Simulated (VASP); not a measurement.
These are PW91 GGA, VASP's PBE PAW potentials (set 64) (plane waves; VASP) values and carry that method's errors.

A VASP calculation is set up with these files.

KPOINTS:
```
Automatic mesh
0
Gamma
6 6 6
0 0 0
```

**POSCAR**
```
Mg2Ge
1
    0.0000000000     3.2669575279     3.2669575279
    3.2669575279     0.0000000000     3.2669575279
    3.2669575279     3.2669575279     0.0000000000
Mg Ge
2 1
Direct
  0.2500000000   0.2500000000   0.2500000000
  0.7500000000   0.7500000000   0.7500000000
  1.0000000000   0.0000000000   1.0000000000
```

INCAR:
```
ALGO = Normal
EDIFF = 1E-7
ENCUT = 520
GGA = 91
ISIF = 2
ISMEAR = 0
LASPH = .True.
LCHARG = .False.
LMAXMIX = 4
LREAL = .False.
LWAVE = .False.
NELM = 100
PREC = Accurate
SIGMA = 0.05
SYSTEM = Mg2Ge
```

POTCAR, in this order: Mg Ge_d (PBE.64 set). Program: vasp_std.

The resulting files:

**OUTCAR**
```
 ion  position               nearest neighbor table
   1  0.250  0.250  0.250-   3 2.83   3 2.83   3 2.83   3 2.83   2 3.27   2 3.27   2 3.27   2 3.27
                             2 3.27   2 3.27
   2  0.750  0.750  0.750-   3 2.83   3 2.83   3 2.83   3 2.83   1 3.27   1 3.27   1 3.27   1 3.27
                             1 3.27   1 3.27
   3  0.000  0.000  0.000-   2 2.83   2 2.83   2 2.83   1 2.83   1 2.83   1 2.83   2 2.83   1 2.83
  LATTYP: Found a face centered cubic cell.
 ALAT       =     6.5339150558
 Subroutine PRICEL returns:
 Original cell was already a primitive cell.
 Subroutine GETGRP returns: Found 48 space group operations
The static configuration has the point symmetry O_h .
The dynamic configuration has the point symmetry O_h .
 Subroutine INISYM returns: Found 48 space group operations
 Subroutine IBZKPT returns following result:
 Found     16 irreducible k-points:

 Following reciprocal coordinates:
            Coordinates               Weight
  0.000000  0.000000  0.000000      1.000000
  0.166667  0.000000  0.000000      8.000000
  0.333333  0.000000  0.000000      8.000000
  0.500000  0.000000  0.000000      4.000000
  0.166667  0.166667  0.000000      6.000000
  0.333333  0.166667  0.000000     24.000000
...
```

File OSZICAR:
```
       N       E                     dE             d eps       ncg     rms          rms(c)
DAV:   1     0.759257949991E+02    0.75926E+02   -0.89651E+03   421   0.213E+03
DAV:   2     0.498988203364E+00   -0.75427E+02   -0.73311E+02   426   0.392E+02
DAV:   3    -0.859829989566E+01   -0.90973E+01   -0.89114E+01   531   0.961E+01
DAV:   4    -0.886447556617E+01   -0.26618E+00   -0.26603E+00   471   0.178E+01
DAV:   5    -0.887086719755E+01   -0.63916E-02   -0.63914E-02   569   0.290E+00    0.321E+00
DAV:   6    -0.843408386597E+01    0.43678E+00   -0.65483E-01   501   0.435E+00    0.164E+00
DAV:   7    -0.835462171396E+01    0.79462E-01   -0.31013E-01   526   0.389E+00    0.552E-01
DAV:   8    -0.835607836762E+01   -0.14567E-02   -0.21608E-02   501   0.247E+00    0.122E-01
DAV:   9    -0.835585668566E+01    0.22168E-03   -0.17343E-03   521   0.823E-01    0.257E-02
DAV:  10    -0.835587398000E+01   -0.17294E-04   -0.74328E-05   461   0.628E-02    0.116E-02
DAV:  11    -0.835587980401E+01   -0.58240E-05   -0.98648E-06   466   0.208E-02    0.244E-03
DAV:  12    -0.835588008825E+01   -0.28424E-06   -0.17579E-06   531   0.135E-02    0.168E-03
DAV:  13    -0.835587971379E+01    0.37446E-06   -0.31114E-07   451   0.707E-03    0.421E-04
DAV:  14    -0.835587964903E+01    0.64764E-07   -0.22465E-08   288   0.129E-03
   1 F= -.83558796E+01 E0= -.83558774E+01  d E =-.445786E-05
```

**OUTCAR**
```
------------------------ aborting loop because EDIFF is reached ----------------------------------------
  FORCE on cell =-STRESS in cart. coord.  units (eV):
  Direction    XX          YY          ZZ          XY          YZ          ZX
  --------------------------------------------------------------------------------------
  Total       -1.1402351     -1.1402351     -1.1402351     -0.0000000      0.0000000     -0.0000000
  in kB      -26.1965751    -26.1965751    -26.1965751     -0.0000000      0.0000000     -0.0000000
  external PRESSURE =     -26.1965751 kB  Pullay stress =       0.0000000 kB
  volume of cell :       69.74
      direct lattice vectors                 reciprocal lattice vectors
     0.000000000  3.266957528  3.266957528    -0.153047597  0.153047597  0.153047597
     3.266957528  0.000000000  3.266957528     0.153047597 -0.153047597  0.153047597
     3.266957528  3.266957528  0.000000000     0.153047597  0.153047597 -0.153047597
  FREE ENERGIE OF THE ION-ELECTRON SYSTEM (eV)
  ---------------------------------------------------
  free  energy   TOTEN  =        -8.3558796490 eV

  energy  without entropy=       -8.3558751912  energy(sigma->0) =       -8.35587742
```
(Selected blocks of OUTCAR.)

File OUTCAR:
```
 val. band max:        3.0919141883   @ k =   0.0000   0.0000   0.0000

 cond. band min:       3.3192726711   @ k =   0.5000   0.5000   0.0000


 Fermi energy:         3.2055930192

 k-point     1 :       0.0000    0.0000    0.0000
  band No.  band energies     occupation
      1     -20.6207      2.00000
      2     -20.6207      2.00000
      3     -20.6207      2.00000
      4     -20.6054      2.00000
      5     -20.6054      2.00000
      6      -6.3537      2.00000
      7       3.0919      1.99870
      8       3.0919      1.99870
      9       3.0919      1.99870
     10       3.7646      0.00000
     11       5.7837      0.00000
     12       5.7837      0.00000
     13       5.7837      0.00000

 k-point     2 :       0.1667    0.0000    0.0000
  band No.  band energies     occupation
      1     -20.6207      2.00000
      2     -20.6205      2.00000
      3     -20.6205      2.00000
      4     -20.6054      2.00000
      5     -20.6054      2.00000
      6      -6.1449      2.00000
      7       1.2005      2.00000
      8       2.8494      2.00000
      9       2.8494      2.00000
     10       4.4329      0.00000
     11       6.1746      0.00000
     12       6.1746      0.00000
     13       6.5425      0.00000

 k-point     3 :       0.3333    0.0000    0.0000
  band No.  band energies     occupation
      1     -20.6206      2.00000
      2     -20.6201      2.00000
      3     -20.6201      2.00000
      4     -20.6053      2.00000
      5     -20.6053      2.00000
      6      -5.6150      2.00000
      7      -0.6831      2.00000
      8       2.5127      2.00000
      9       2.5127      2.00000
     10       4.0102      0.00000
     11       6.0424      0.00000
     12       6.0424      0.00000
     13       8.0183      0.00000

 k-point     4 :       0.5000    0.0000    0.0000
  band No.  band energies     occupation
      1     -20.6205      2.00000
      2     -20.6199      2.00000
      3     -20.6199      2.00000
...
```

The compound is Mg2Ge in the antifluorite structure. This cell is one point of a volume scan, at 1.06 of the reference volume.
